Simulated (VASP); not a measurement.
Calculation: PBE GGA, VASP's PBE PAW potentials (set 64) (plane waves; VASP).

VASP ran on this input.

**INCAR**
```
SYSTEM = Ga33As32
PREC = Normal; ENCUT = 400; LREAL = Auto
LASPH = .TRUE.; ISYM = 0; NELECT = 261.0
EDIFF = 1E-6; NELM = 100; NELMIN = 4
ALGO = Fast; LMAXMIX = 4
ISMEAR = 0; SIGMA = 0.05
GGA = PE
ISPIN = 2; MAGMOM = 65*0.0154; NUPDOWN = 1
LWAVE = .TRUE.; LCHARG = .FALSE.; LORBIT = 11
LHYPERFINE = .TRUE.
```

File POSCAR:
```
Ga33As32
1
   11.5222104216     0.0000000000     0.0000000000
    0.0000000000    11.5222104216     0.0000000000
    0.0000000000     0.0000000000    11.5222104216
Ga As
33 32
Direct
  0.4998252259   0.9976147991   0.9977540126
  0.7525226485   0.2501548854   0.9978180493
  0.7524773127   0.9974523313   0.2502835699
  0.9995071860   0.9997041317   0.9996567253
  0.2488112261   0.2487656941   0.9994411644
  0.5011693457   0.5009778981   0.9994123516
  0.7502309323   0.7502572598   0.9997756704
  0.2485487701   0.9988653088   0.2488079463
  0.5096082154   0.2396907875   0.2409843100
  0.7507419330   0.5010782111   0.2489603368
  0.5010985637   0.9986018203   0.5012372730
  0.7508803150   0.2488452555   0.5013841893
  0.7500607804   0.9997862411   0.7502152350
  0.9974278265   0.4997368180   0.9976346460
  0.2502279996   0.7524747605   0.9976316144
  0.9990607689   0.2485640744   0.2490223865
  0.2392432741   0.5102570549   0.2399856258
  0.5012971903   0.7508684576   0.2488099274
  0.9977436735   0.9977135417   0.5000082064
  0.2409038579   0.2402811665   0.5100052855
  0.5100965936   0.5102999565   0.5111102981
  0.7525172356   0.7524457577   0.4999347162
  0.2501171530   0.9975423112   0.7525760488
  0.5013826426   0.2486566666   0.7514222132
  0.7525136481   0.4998053962   0.7526388564
  0.9973309597   0.7524771665   0.2503381394
  0.9989310220   0.5010400321   0.5015281856
  0.2486947234   0.7509273227   0.5013736299
  0.9975469073   0.2500869281   0.7526182029
  0.2485681724   0.5012033981   0.7513473258
  0.4997872142   0.7524952376   0.7527063288
  0.9996134060   0.7503771445   0.7503436227
  0.3752693097   0.3763412256   0.3754337089
  0.6321048628   0.1179184119   0.1182235480
  0.8750493330   0.3749461440   0.1248457069
  0.8749261444   0.1245532717   0.3751636577
  0.1243462997   0.1243378277   0.1245401372
  0.3749131071   0.3750061955   0.1247506347
  0.6255902006   0.6254924316   0.1244935326
  0.8749485633   0.8749837793   0.1243516675
  0.3748708695   0.1239095263   0.3752992720
  0.6255363954   0.3751110707   0.3753584720
  0.8749145181   0.6252480526   0.3752260022
  0.6253378196   0.1244014258   0.6254669039
  0.8749332866   0.3749172713   0.6256317084
  0.8748584142   0.1242506736   0.8750233634
  0.1174921482   0.6324628598   0.1177102905
  0.3749713064   0.8749611112   0.1247575226
  0.1243165894   0.3749244811   0.3752164777
  0.3750294075   0.6255731797   0.3751766944
  0.6254556426   0.8748600915   0.3751094508
  0.1181041840   0.1180670728   0.6322466799
  0.3751743505   0.3751214373   0.6264231281
  0.6324643062   0.6324744857   0.6326136905
  0.8749708202   0.8750899136   0.6257475046
  0.3749636813   0.1245480286   0.8751653493
  0.6255109136   0.3749889257   0.8751754125
  0.8749782956   0.6257032233   0.8750528762
  0.1245338383   0.8749222978   0.3750624043
  0.1243796205   0.6255131286   0.6256879015
  0.3750113051   0.8748807407   0.6255789283
  0.1245240476   0.3748883799   0.8752805295
  0.3750447986   0.6253140760   0.8752178463
  0.6256914142   0.8750388592   0.8751037527
  0.1242424830   0.8749805848   0.8751061512
```

File KPOINTS:
```
Automatic mesh
0
Gamma
1 1 1
0 0 0
```

POTCAR, in this order: Ga As (PBE.64 set). Program: vasp_gam. Read from the step before: WAVECAR.

What VASP printed:

**OUTCAR**
```
 ion  position               nearest neighbor table
   1  0.500  0.998  0.998-  64 2.47  34 2.48  56 2.49  48 2.49
   2  0.753  0.250  0.998-  46 2.47  34 2.48  35 2.49  57 2.49
   3  0.752  0.997  0.250-  40 2.47  34 2.48  36 2.49  51 2.49
   4  1.000  1.000  1.000-  46 2.49  40 2.49  65 2.49  37 2.49
   5  0.249  0.249  0.999-  37 2.49  62 2.49  56 2.49  38 2.51
   6  0.501  0.501  0.999-  39 2.49  57 2.49  63 2.49  38 2.51
   7  0.750  0.750  1.000-  64 2.49  40 2.49  58 2.49  39 2.49
   8  0.249  0.999  0.249-  37 2.49  59 2.49  48 2.49  41 2.51
   9  0.510  0.240  0.241-  34 2.44  41 2.57  42 2.57  38 2.58  33 2.70
  10  0.751  0.501  0.249-  39 2.49  35 2.49  43 2.49  42 2.51
  11  0.501  0.999  0.501-  61 2.49  51 2.49  44 2.49  41 2.51
  12  0.751  0.249  0.501-  44 2.49  45 2.49  36 2.49  42 2.51
  13  0.750  1.000  0.750-  64 2.49  46 2.49  55 2.49  44 2.49
  14  0.997  0.500  0.998-  58 2.47  47 2.48  62 2.49  35 2.49
  15  0.250  0.752  0.998-  65 2.47  47 2.48  48 2.49  63 2.49
  16  0.999  0.249  0.249-  37 2.49  36 2.49  35 2.49  49 2.51
  17  0.239  0.510  0.240-  47 2.44  49 2.57  38 2.58  50 2.58  33 2.70
  18  0.501  0.751  0.249-  39 2.49  51 2.49  48 2.49  50 2.51
  19  0.998  0.998  0.500-  55 2.47  52 2.48  36 2.49  59 2.49
  20  0.241  0.240  0.510-  52 2.44  41 2.57  53 2.57  49 2.57  33 2.69
  21  0.510  0.510  0.511-  54 2.44  53 2.57  50 2.58  42 2.58  33 2.69
  22  0.753  0.752  0.500-  55 2.47  54 2.48  51 2.49  43 2.49
  23  0.250  0.998  0.753-  65 2.47  52 2.48  56 2.49  61 2.49
  24  0.501  0.249  0.751-  44 2.49  57 2.49  56 2.49  53 2.51
...
```

OSZICAR:
```
       N       E                     dE             d eps       ncg     rms          rms(c)
DAV:   1    -0.254879273082E+03   -0.25488E+03   -0.29124E-05   816   0.142E-02    0.496E-03
RMM:   2    -0.254879269560E+03    0.35222E-05   -0.10419E-05   671   0.528E-03    0.190E-03
RMM:   3    -0.254879269146E+03    0.41360E-06   -0.86061E-06   606   0.317E-03    0.124E-03
RMM:   4    -0.254879269187E+03   -0.40556E-07   -0.93906E-07   420   0.153E-03
   1 F= -.25487927E+03 E0= -.25485999E+03  d E =-.385600E-01  mag=     1.0000
```

OUTCAR:
```
------------------------ aborting loop because EDIFF is reached ----------------------------------------
  FORCE on cell =-STRESS in cart. coord.  units (eV):
  Direction    XX          YY          ZZ          XY          YZ          ZX
  --------------------------------------------------------------------------------------
  Total       41.4894845     41.4256465     41.4889943      0.0406767     -0.0595124      0.1114826
  in kB       43.4551461     43.3882837     43.4546327      0.0426039     -0.0623319      0.1167643
  external PRESSURE =      43.4326875 kB  Pullay stress =       0.0000000 kB
  volume of cell :     1529.70
      direct lattice vectors                 reciprocal lattice vectors
    11.522210422  0.000000000  0.000000000     0.086788903  0.000000000  0.000000000
     0.000000000 11.522210422  0.000000000     0.000000000  0.086788903  0.000000000
     0.000000000  0.000000000 11.522210422     0.000000000  0.000000000  0.086788903
 POSITION                                       TOTAL-FORCE (eV/Angst)
 -----------------------------------------------------------------------------------
      5.75909     11.49473     11.49633        -0.010454     -0.000253      0.001108
      8.67072      2.88234     11.49707        -0.005470      0.012209      0.001363
      8.67020     11.49286      2.88382        -0.008961      0.010368      0.010005
     11.51653     11.51880     11.51826         0.003221     -0.001406      0.004979
      2.86686      2.86633     11.51577         0.008208      0.003234     -0.000584
      5.77458      5.77237     11.51544        -0.009056     -0.006157     -0.003058
      8.64432      8.64462     11.51963         0.001552     -0.000636      0.000058
      2.86383     11.50914      2.86682         0.007560     -0.001784      0.011326
      5.87181      2.76177      2.77667         0.003311      0.014624     -0.010417
      8.65021      5.77353      2.86857         0.007970     -0.005099      0.011636
      5.77376     11.50610      5.77536        -0.002397      0.000326      0.002275
      8.65180      2.86725      5.77705        -0.002106     -0.000052     -0.002638
      8.64236     11.51975      8.64414        -0.000522     -0.001477      0.000032
     11.49257      5.75807     11.49496         0.004729     -0.002299      0.003162
      2.88318      8.67017     11.49492         0.018801      0.001496     -0.005944
     11.51139      2.86401      2.86929        -0.000790      0.008094      0.012035
      2.75661      5.87929      2.76516        -0.000298     -0.004002      0.001262
      5.77605      8.65166      2.86684        -0.007688     -0.005946      0.012259
     11.49621     11.49587      5.76120        -0.009692     -0.000346     -0.013365
      2.77574      2.76857      5.87639        -0.015922     -0.001375      0.002120
      5.87744      5.87978      5.88912         0.005531     -0.004115     -0.018284
      8.67066      8.66984      5.76035         0.008536      0.003530     -0.015731
      2.88190     11.49389      8.67134         0.017114      0.000368     -0.001100
      5.77704      2.86507      8.65804         0.000077     -0.003330      0.005512
      8.67062      5.75886      8.67206        -0.004608     -0.011465     -0.002829
     11.49146      8.67020      2.88445         0.005416     -0.008612      0.014505
     11.50989      5.77309      5.77871         0.004082     -0.005888     -0.008334
      2.86551      8.65234      5.77693         0.006697     -0.006229     -0.002459
     11.49395      2.88155      8.67183         0.002318      0.007429     -0.008043
      2.86405      5.77497      8.65718         0.000509      0.001628      0.010998
      5.75865      8.67041      8.67284        -0.008227     -0.003371     -0.001012
     11.51776      8.64600      8.64562        -0.000119     -0.002188      0.001479
      4.32393      4.33628      4.32583        -0.002123      0.004214     -0.007599
      7.28325      1.35868      1.36220        -0.004498      0.000027      0.000604
     10.08250      4.32021      1.43850        -0.003131      0.000068      0.002096
     10.08108      1.43513      4.32271         0.002919      0.000573      0.002421
      1.43274      1.43265      1.43498         0.005809      0.005321      0.002509
      4.31983      4.32090      1.43740        -0.000978     -0.004409     -0.011304
      7.20818      7.20706      1.43444        -0.010466     -0.009988      0.009462
     10.08134     10.08175      1.43281        -0.001949     -0.001934     -0.004806
      4.31934      1.42771      4.32428         0.000246     -0.001515     -0.012624
      7.20756      4.32211      4.32496         0.013936     -0.000744      0.003732
     10.08095      7.20424      4.32343         0.003491     -0.001657     -0.012360
      7.20527      1.43338      7.20676        -0.004484      0.005653     -0.000382
     10.08117      4.31988      7.20866         0.002202     -0.002648     -0.003245
     10.08030      1.43164     10.08220        -0.001501     -0.004058      0.001099
      1.35377      7.28737      1.35628        -0.001538     -0.001302     -0.002984
      4.32050     10.08149      1.43748         0.003758     -0.000299     -0.001916
      1.43240      4.31996      4.32332        -0.014050      0.000923      0.001393
      4.32117      7.20799      4.32286        -0.006960      0.025468     -0.001278
      7.20663     10.08032      4.32209        -0.002858     -0.001848     -0.007407
      1.36082      1.36039      7.28488         0.007070      0.005207     -0.006686
      4.32284      4.32223      7.21778        -0.006922     -0.005796     -0.002008
      7.28739      7.28750      7.28911         0.004566      0.006559      0.009318
     10.08160     10.08297      7.20999         0.004906      0.003023      0.005826
      4.32041      1.43507     10.08384        -0.003371      0.003760      0.007098
      7.20727      4.32070     10.08396        -0.004491     -0.001721      0.009529
     10.08168      7.20948     10.08254         0.004194      0.003866      0.006278
      1.43491     10.08104      4.32155        -0.001072     -0.000130      0.007795
      1.43313      7.20729      7.20931         0.006862     -0.009757     -0.004409
      4.32096     10.08056      7.20805        -0.011882     -0.001537     -0.000687
      1.43479      4.31954     10.08517         0.004818     -0.001379     -0.004483
      4.32135      7.20500     10.08444        -0.002850     -0.004471     -0.000306
      7.20935     10.08238     10.08313         0.001746      0.003575      0.004920
      1.43155     10.08171     10.08316        -0.000719     -0.000320     -0.001915
 -----------------------------------------------------------------------------------
    total drift:                                0.011411      0.065019     -0.073740
  FREE ENERGIE OF THE ION-ELECTRON SYSTEM (eV)
  ---------------------------------------------------
  free  energy   TOTEN  =      -254.8792691870 eV

  energy  without entropy=     -254.8407092361  energy(sigma->0) =     -254.85998921

 total charge

# of ion       s       p       d       tot
------------------------------------------
    1        1.092   1.153   0.129   2.375
    2        1.092   1.154   0.129   2.375
    3        1.092   1.155   0.130   2.376
    4        1.090   1.144   0.128   2.362
    5        1.092   1.130   0.125   2.347
    6        1.092   1.130   0.125   2.347
    7        1.090   1.144   0.128   2.362
    8        1.091   1.131   0.125   2.348
    9        1.128   1.084   0.132   2.344
   10        1.091   1.130   0.125   2.347
   11        1.092   1.132   0.126   2.349
   12        1.092   1.131   0.125   2.348
   13        1.089   1.144   0.128   2.361
   14        1.092   1.154   0.130   2.377
   15        1.092   1.154   0.130   2.376
   16        1.092   1.131   0.125   2.348
   17        1.129   1.082   0.132   2.343
   18        1.092   1.130   0.125   2.347
   19        1.092   1.153   0.129   2.375
...
```
(Selected blocks of OUTCAR.)

The cell is charged, with a uniform compensating background, and no finite-size correction is applied to its energy or pressure.  The supercell is sampled at Γ alone, which is coarse: total energies, pressure and levels can be off, energies of defects by several tenths of an eV.

The cell is a supercell with a defect, built from GaAs (zinc blende): Ga_i, charge -2. This isn't a true charge state of the defect: the unpaired spin is spread over the whole cell, with only about 0.015 μB on the interstitial, so the added electrons sit in conduction-band-like states of the host rather than on the defect. The total moment was held at 1 μB.
